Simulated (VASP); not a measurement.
A convergence study with VASP on Si (diamond): one setting is varied, all else stays as given below, so the limit is that of these other settings. Each run relaxes cell and ions from the cell shown.

```
CELL_PARAMETERS angstrom
      0.00000     2.71550     2.71550
      2.71550     0.00000     2.71550
      2.71550     2.71550     0.00000
ATOMIC_POSITIONS crystal
  Si 0.00000 0.00000 0.00000
  Si 0.25000 0.25000 0.25000
```

These are LDA (Ceperley-Alder, Perdew-Zunger), VASP's LDA PAW potentials (set 64) (plane waves; VASP) values and carry that method's errors. The tightest run used: 550 eV cut-off, 12×12×12 Γ-centred mesh, Gaussian smearing of 0.050 eV, potentials Si.

Gaps are read on the run's mesh, which can miss a band edge.

| setting | relaxed volume (Å³/atom) | E (eV/atom) | gap on the mesh (eV) | irreducible k-points |
|---|---|---|---|---|
| 2×2×2 mesh | 21.294 | -4.6688 | 0.519 | 3 |
| 3×3×3 mesh | 20.115 | -5.6373 | 0.569 | 4 |
| 4×4×4 mesh | 19.844 | -5.8601 | 0.556 | 8 |

Q: These are the cheaper rows. Estimate the results at 12×12×12 mesh, and how far the last row shown lies from them.

A: 
```
quantity                  tightest run  last row shown is off by
------------------------  ------------  ------------------------
relaxed volume (Å³/atom)        19.715                     0.130
E (eV/atom)                    -5.9599                    0.0998
gap on the mesh (eV)             0.443                     0.113
```

The compound is Si in the diamond structure.
